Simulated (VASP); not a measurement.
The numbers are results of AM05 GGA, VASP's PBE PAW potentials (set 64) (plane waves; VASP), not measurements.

VASP ran on this input.

**INCAR**
```
SYSTEM = Be2C
PREC = Accurate
ENCUT = 520
EDIFF = 1E-7
NELM = 100
ALGO = Normal
LREAL = .FALSE.
LASPH = .TRUE.
ISMEAR = 0
SIGMA = 0.05
GGA = AM
LWAVE = .FALSE.
LCHARG = .FALSE.
ISIF = 2
```

**KPOINTS**
```
K-points
0
G
  9 9 9
```

POSCAR:
```
Be2C
1.0
  0.0000000000   2.2006370231   2.2006370231
  2.2006370231   0.0000000000   2.2006370231
  2.2006370231   2.2006370231   0.0000000000
Be C
2 1
Direct
  0.2500000000   0.2500000000   0.2500000000
  0.7500000000   0.7500000000   0.7500000000
  1.0000000000   1.0000000000   1.0000000000
```

POTCAR, in this order: Be C (PBE.64 set). Program: vasp_std.

The run wrote:

**OUTCAR**
```
 ion  position               nearest neighbor table
   1  0.250  0.250  0.250-   3 1.91   3 1.91   3 1.91   3 1.91   2 2.20   2 2.20   2 2.20   2 2.20
                             2 2.20   2 2.20
   2  0.750  0.750  0.750-   3 1.91   3 1.91   3 1.91   3 1.91   1 2.20   1 2.20   1 2.20   1 2.20
                             1 2.20   1 2.20
   3  0.000  0.000  0.000-   2 1.91   2 1.91   2 1.91   1 1.91   1 1.91   1 1.91   2 1.91   1 1.91
  LATTYP: Found a face centered cubic cell.
 ALAT       =     4.4012740462
 Subroutine PRICEL returns:
 Original cell was already a primitive cell.
 Subroutine GETGRP returns: Found 48 space group operations
The static configuration has the point symmetry O_h .
The dynamic configuration has the point symmetry O_h .
 Subroutine INISYM returns: Found 48 space group operations
 Subroutine IBZKPT returns following result:
 Found     35 irreducible k-points:

 Following reciprocal coordinates:
            Coordinates               Weight
  0.000000  0.000000  0.000000      1.000000
  0.111111  0.000000  0.000000      8.000000
  0.222222  0.000000  0.000000      8.000000
  0.333333  0.000000  0.000000      8.000000
  0.444444  0.000000  0.000000      8.000000
  0.111111  0.111111  0.000000      6.000000
  0.222222  0.111111  0.000000     24.000000
  0.333333  0.111111  0.000000     24.000000
  0.444444  0.111111  0.000000     24.000000
 -0.444444  0.111111  0.000000     24.000000
 -0.333333  0.111111  0.000000     24.000000
 -0.222222  0.111111  0.000000     24.000000
 -0.111111  0.111111  0.000000     12.000000
  0.222222  0.222222  0.000000      6.000000
  0.333333  0.222222  0.000000     24.000000
  0.444444  0.222222  0.000000     24.000000
 -0.444444  0.222222  0.000000     24.000000
 -0.333333  0.222222  0.000000     24.000000
 -0.222222  0.222222  0.000000     12.000000
  0.333333  0.333333  0.000000      6.000000
  0.444444  0.333333  0.000000     24.000000
...
```

File OSZICAR:
```
       N       E                     dE             d eps       ncg     rms          rms(c)
DAV:   1     0.674016160524E+01    0.67402E+01   -0.41538E+03   560   0.913E+02
DAV:   2    -0.184959061675E+02   -0.25236E+02   -0.23255E+02   888   0.127E+02
DAV:   3    -0.189307678516E+02   -0.43486E+00   -0.42803E+00   720   0.180E+01
DAV:   4    -0.189325275207E+02   -0.17597E-02   -0.17597E-02   840   0.114E+00
DAV:   5    -0.189325297104E+02   -0.21898E-05   -0.21896E-05   696   0.242E-02    0.501E+00
DAV:   6    -0.180409846808E+02    0.89155E+00   -0.37946E+00   584   0.106E+01    0.207E+00
DAV:   7    -0.180041024910E+02    0.36882E-01   -0.12646E-01   792   0.280E+00    0.121E+00
DAV:   8    -0.179971599442E+02    0.69425E-02   -0.76428E-03   600   0.122E+00    0.166E-01
DAV:   9    -0.179971824204E+02   -0.22476E-04   -0.66857E-05   888   0.788E-02    0.132E-01
DAV:  10    -0.179972603831E+02   -0.77963E-04   -0.27276E-04   672   0.114E-01    0.172E-02
DAV:  11    -0.179972541728E+02    0.62103E-05   -0.26460E-05   624   0.316E-02    0.745E-03
DAV:  12    -0.179972538367E+02    0.33611E-06   -0.60412E-06   688   0.170E-02    0.179E-03
DAV:  13    -0.179972538472E+02   -0.10472E-07   -0.11489E-07   576   0.312E-03
   1 F= -.17997254E+02 E0= -.17997254E+02  d E =-.473187E-14
```

OUTCAR:
```
------------------------ aborting loop because EDIFF is reached ----------------------------------------
  FORCE on cell =-STRESS in cart. coord.  units (eV):
  Direction    XX          YY          ZZ          XY          YZ          ZX
  --------------------------------------------------------------------------------------
  Total       -1.4584328     -1.4584328     -1.4584328     -0.0000000     -0.0000000      0.0000000
  in kB     -109.6280664   -109.6280664   -109.6280664     -0.0000000     -0.0000000      0.0000000
  external PRESSURE =    -109.6280664 kB  Pullay stress =       0.0000000 kB
  volume of cell :       21.31
      direct lattice vectors                 reciprocal lattice vectors
     0.000000000  2.200637023  2.200637023    -0.227206938  0.227206938  0.227206938
     2.200637023  0.000000000  2.200637023     0.227206938 -0.227206938  0.227206938
     2.200637023  2.200637023  0.000000000     0.227206938  0.227206938 -0.227206938
  FREE ENERGIE OF THE ION-ELECTRON SYSTEM (eV)
  ---------------------------------------------------
  free  energy   TOTEN  =       -17.9972538472 eV

  energy  without entropy=      -17.9972538472  energy(sigma->0) =      -17.99725385
```
(Selected blocks of OUTCAR.)

The compound is Be2C in the antifluorite structure. This cell is one point of a volume scan, at 1.06 of the reference volume.
